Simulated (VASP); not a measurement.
Input:

```
HfB2
1.0
    1.57070    -2.72052     0.00000
    1.57070     2.72052     0.00000
    0.00000     0.00000     3.49139
Hf B
1 2
Direct
  0.00000   0.00000   0.00000
  0.33333   0.66667   0.50000
  0.66667   0.33333   0.50000
```

Calculation: PBE GGA, VASP's PBE PAW potentials (set 64) (plane waves; VASP). Settings: 600 eV cut-off, 18×18×14 Γ-centred mesh, first-order Methfessel-Paxton smearing of 0.10 eV, potentials Hf_pv B.

Each row applies one change to this cell, which was relaxed at other settings and keeps the small stress of the first row; at a fixed cut-off the stress holds a Pulay part, so it need not integrate to ΔE exactly. Stress is in GPa, positive when the cell is compressed.

```
change                      ΔE (meV/atom)     σxx     σyy     σzz  largest shear component, with its sign (GPa)  largest force (eV/Å)
--------------------------  -------------  ------  ------  ------  --------------------------------------------  --------------------
none                                  0.0    0.29    0.29   -0.70                                          0.00                 0.000
isotropic strain of +0.5 %            1.7   -3.55   -3.55   -4.07                                          0.00                 0.000
isotropic strain of -0.5 %            1.8    4.37    4.37    2.91                                          0.00                 0.000
isotropic strain of +1.0 %            6.8   -7.15   -7.15   -7.22                                          0.00                 0.000
isotropic strain of -1.0 %            7.3    8.70    8.70    6.77                                          0.00                 0.000
isotropic strain of +1.5 %           15.2  -10.54  -10.54  -10.16                                          0.00                 0.000
isotropic strain of -1.5 %           16.7   13.31   13.31   10.90                                          0.00                 0.000
isotropic strain of +2.0 %           26.6  -13.71  -13.71  -12.90                                          0.00                 0.000
isotropic strain of -2.0 %           30.1   18.20   18.20   15.31                                          0.00                 0.000
isotropic strain of +2.5 %           41.1  -16.69  -16.69  -15.45                                          0.00                 0.000
isotropic strain of -2.5 %           47.7   23.39   23.39   20.02                                          0.00                 0.000
isotropic strain of +3.0 %           58.3  -19.48  -19.48  -17.82                                          0.00                 0.000
isotropic strain of -3.0 %           69.7   28.89   28.89   25.04                                          0.00                 0.000
```

Failed runs are left out, and for metals the shear rows, which the mesh's noise covers.

The compound is HfB2 in the AlB2 type structure.
